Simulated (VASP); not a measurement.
Output of a VASP run:

OUTCAR:
```
 ion  position               nearest neighbor table
   1  0.000  0.000  0.000-   2 3.46   2 3.46   2 3.46   2 3.46   2 3.46   2 3.46   2 3.46   2 3.46
  LATTYP: Found a simple cubic cell.
 ALAT       =     3.9900000000
 Subroutine PRICEL returns:
 Original cell was already a primitive cell.
 Subroutine GETGRP returns: Found 48 space group operations
The static configuration has the point symmetry O_h .
The dynamic configuration has the point symmetry O_h .
 Subroutine INISYM returns: Found 48 space group operations
 Subroutine IBZKPT returns following result:
 Found     20 irreducible k-points:

 Following reciprocal coordinates:
            Coordinates               Weight
  0.000000  0.000000  0.000000      1.000000
  0.166667  0.000000  0.000000      6.000000
  0.333333  0.000000  0.000000      6.000000
  0.500000  0.000000  0.000000      3.000000
  0.166667  0.166667  0.000000     12.000000
  0.333333  0.166667  0.000000     24.000000
  0.500000  0.166667  0.000000     12.000000
  0.333333  0.333333  0.000000     12.000000
  0.500000  0.333333  0.000000     12.000000
  0.500000  0.500000  0.000000      3.000000
  0.166667  0.166667  0.166667      8.000000
  0.333333  0.166667  0.166667     24.000000
  0.500000  0.166667  0.166667     12.000000
  0.333333  0.333333  0.166667     24.000000
  0.500000  0.333333  0.166667     24.000000
  0.500000  0.500000  0.166667      6.000000
  0.333333  0.333333  0.333333      8.000000
  0.500000  0.333333  0.333333     12.000000
  0.500000  0.500000  0.333333      6.000000
  0.500000  0.500000  0.500000      1.000000
   k-points           NKPTS =     20   k-points in BZ     NKDIM =     20   number of bands    NBANDS=     14
   number of dos      NEDOS =    301   number of ions     NIONS =      2
   total plane-waves  NPLWV =  27000
   dimension x,y,z NGX =    30 NGY =   30 NGZ =   30
   dimension x,y,z NGXF=    60 NGYF=   60 NGZF=   60
   ions per type =               1   1
   PREC   = accura    normal or accurate (medium, high low for compatibility)
   ISTART =      0    job   : 0-new  1-cont  2-samecut
   ICHARG =      2    charge: 1-file 2-atom 10-const
   ISPIN  =      1    spin polarized calculation?
   LNONCOLLINEAR =      F non collinear calculations
   LSORBIT =      F    spin-orbit coupling
   INIWAV =      1    electr: 0-lowe 1-rand  2-diag
   ENCUT  =  520.0 eV  38.22 Ry    6.18 a.u.   7.42  7.42  7.42*2*pi/ulx,y,z
   NELM   =    100;   NELMIN=  2; NELMDL= -5     # of ELM steps
   EDIFF  = 0.1E-05   stopping-criterion for ELM
   LREAL  =      F    real-space projection
   NLSPLINE    = F    spline interpolate recip. space projectors
   LMAXMIX     =    4 max onsite mixed and CHGCAR
   VOSKOWN=      0    Vosko Wilk Nusair interpolation
   EDIFFG = -.1E-01   stopping-criterion for IOM
   NSW    =     60    number of steps for IOM
   NBLOCK =      1;   KBLOCK =     60    inner block; outer block
   IBRION =      2    ionic relax: 0-MD 1-quasi-New 2-CG
   NFREE  =      1    steps in history (QN), initial steepest desc. (CG)
   ISIF   =      3    stress and relaxation
   ISYM   =      2    0-nonsym 1-usesym 2-fastsym
   TEIN   =    0.0    initial temperature
   TEBEG  =    0.0;   TEEND  =   0.0 temperature during run
   SMASS  =  -3.00    Nose mass-parameter (am)
   PSTRESS=    0.0 pullay stress
   NELECT =      20.0000    total number of electrons
   EFERMI =   0.00;   METHOD = LEGACY
   ISMEAR =     0;   SIGMA  =   0.05  broadening in eV -4-tet -1-fermi 0-gaus
   IALGO  =     38    algorithm
   LDIAG  =      T    sub-space diagonalisation (order eigenvalues)
   IMIX   =      4    mixing-type and parameters
     AMIX     =   0.40;   BMIX     =  1.00
     AMIX_MAG =   1.60;   BMIX_MAG =  1.00
     AMIN     =   0.10
   GGA     = MK    functional components
   VOSKOWN =     0    Vosko Wilk Nusair interpolation
   LHFCALC =     F    Hartree Fock is set to
   LHFONE  =     F    Hartree Fock one center treatment
   AEXX    =    0.0000 exact exchange contribution
...
```

### OSZICAR
```
       N       E                     dE             d eps       ncg     rms          rms(c)
DAV:   1     0.979064618000E+02    0.97906E+02   -0.98441E+03   600   0.123E+03
DAV:   2     0.300937736141E+01   -0.94897E+02   -0.92356E+02   668   0.242E+02
DAV:   3    -0.111431011280E+01   -0.41237E+01   -0.41134E+01   626   0.436E+01
DAV:   4    -0.113990988238E+01   -0.25600E-01   -0.25596E-01   650   0.410E+00
DAV:   5    -0.114011260346E+01   -0.20272E-03   -0.20272E-03   650   0.377E-01    0.264E+00
DAV:   6    -0.899778296068E+00    0.24033E+00   -0.43546E-01   628   0.372E+00    0.155E+00
DAV:   7    -0.877388153493E+00    0.22390E-01   -0.13387E-01   590   0.183E+00    0.848E-01
DAV:   8    -0.878543078050E+00   -0.11549E-02   -0.16949E-02   584   0.972E-01    0.131E-01
DAV:   9    -0.878377588827E+00    0.16549E-03   -0.12088E-03   682   0.211E-01    0.701E-02
DAV:  10    -0.878531072490E+00   -0.15348E-03   -0.34904E-04   566   0.116E-01    0.181E-02
DAV:  11    -0.878530932791E+00    0.13970E-06   -0.29200E-05   602   0.416E-02    0.522E-03
DAV:  12    -0.878531636513E+00   -0.70372E-06   -0.23302E-06   554   0.105E-02
   1 F= -.87853164E+00 E0= -.87853164E+00  d E =-.878532E+00
       N       E                     dE             d eps       ncg     rms          rms(c)
DAV:   1    -0.924679192814E+00   -0.46148E-01   -0.84430E-01   560   0.771E+00    0.118E+00
DAV:   2    -0.886267405537E+00    0.38412E-01   -0.78800E-02   560   0.223E+00    0.382E-01
DAV:   3    -0.880765819738E+00    0.55016E-02   -0.20977E-02   560   0.116E+00    0.266E-01
DAV:   4    -0.880667378916E+00    0.98441E-04   -0.50497E-04   566   0.170E-01    0.227E-02
DAV:   5    -0.880653175721E+00    0.14203E-04   -0.10420E-04   584   0.787E-02    0.158E-02
DAV:   6    -0.880652427407E+00    0.74831E-06   -0.43672E-06   578   0.180E-02
   2 F= -.88065243E+00 E0= -.88065243E+00  d E =-.212079E-02
       N       E                     dE             d eps       ncg     rms          rms(c)
DAV:   1    -0.886285588759E+00   -0.56324E-02   -0.10490E-01   560   0.273E+00    0.417E-01
DAV:   2    -0.881556105492E+00    0.47295E-02   -0.95747E-03   560   0.777E-01    0.135E-01
DAV:   3    -0.880869714309E+00    0.68639E-03   -0.26013E-03   560   0.410E-01    0.965E-02
DAV:   4    -0.880860260468E+00    0.94538E-05   -0.61094E-05   566   0.597E-02    0.835E-03
DAV:   5    -0.880858430007E+00    0.18305E-05   -0.14553E-05   578   0.297E-02    0.513E-03
DAV:   6    -0.880858169756E+00    0.26025E-06   -0.62967E-07   286   0.701E-03
   3 F= -.88085817E+00 E0= -.88085817E+00  d E =-.232653E-02
```

### OUTCAR
```
------------------------ aborting loop because EDIFF is reached ----------------------------------------
  FORCE on cell =-STRESS in cart. coord.  units (eV):
  Direction    XX          YY          ZZ          XY          YZ          ZX
  --------------------------------------------------------------------------------------
  Total       -0.0098228     -0.0098228     -0.0098228      0.0000000      0.0000000      0.0000000
  in kB       -0.2529471     -0.2529471     -0.2529471      0.0000000      0.0000000      0.0000000
  external PRESSURE =      -0.2529471 kB  Pullay stress =       0.0000000 kB
  volume of cell :       62.22
      direct lattice vectors                 reciprocal lattice vectors
     3.962529377 -0.000000000 -0.000000000     0.252364060 -0.000000000  0.000000000
     0.000000000  3.962529377 -0.000000000     0.000000000  0.252364060  0.000000000
    -0.000000000  0.000000000  3.962529377     0.000000000  0.000000000  0.252364060
  FREE ENERGIE OF THE ION-ELECTRON SYSTEM (eV)
  ---------------------------------------------------
  free  energy   TOTEN  =        -0.8808581698 eV

  energy  without entropy=       -0.8808581698  energy(sigma->0) =       -0.88085817

 reached required accuracy - stopping structural energy minimisation
```
(Selected blocks of OUTCAR.)

POSCAR:
```
TlBr
1
    3.9900000000     0.0000000000     0.0000000000
    0.0000000000     3.9900000000     0.0000000000
    0.0000000000     0.0000000000     3.9900000000
Tl Br
1 1
Direct
  0.0000000000   0.0000000000   0.0000000000
  0.5000000000   0.5000000000   0.5000000000
```

Write an INCAR and KPOINTS that could have produced this output.

This is not unique; one that fits is the input of the run itself, optB86b-vdW, plane waves, VASP's PBE PAW potentials (set 64).

File KPOINTS:
```
Automatic mesh
0
Gamma
6 6 6
0 0 0
```

### INCAR
```
# general
SYSTEM   = TlBr
PREC     = Accurate
ENCUT    = 520
LREAL    = .FALSE.
LASPH    = .TRUE.

# electronic loop
EDIFF    = 1E-6
NELM     = 100
ALGO     = Normal
LMAXMIX  = 4

# smearing
ISMEAR   = 0
SIGMA    = 0.05

# functional
GGA      = MK
LUSE_VDW = .TRUE.
AGGAC    = 0.0
PARAM1   = 0.1234
PARAM2   = 1.0

# ions
IBRION   = 2
NSW      = 60
ISIF     = 3
EDIFFG   = -0.01

# output
LWAVE    = .FALSE.
LCHARG   = .FALSE.
```

POTCAR, in this order: Tl_d Br (PBE.64 set). Program: vasp_std.

Energy and stress use the plane-wave basis of the starting cell.

The compound is TlBr in the CsCl type structure. This run relaxes it. Symmetry was kept, so distortions that lower it aren't found.
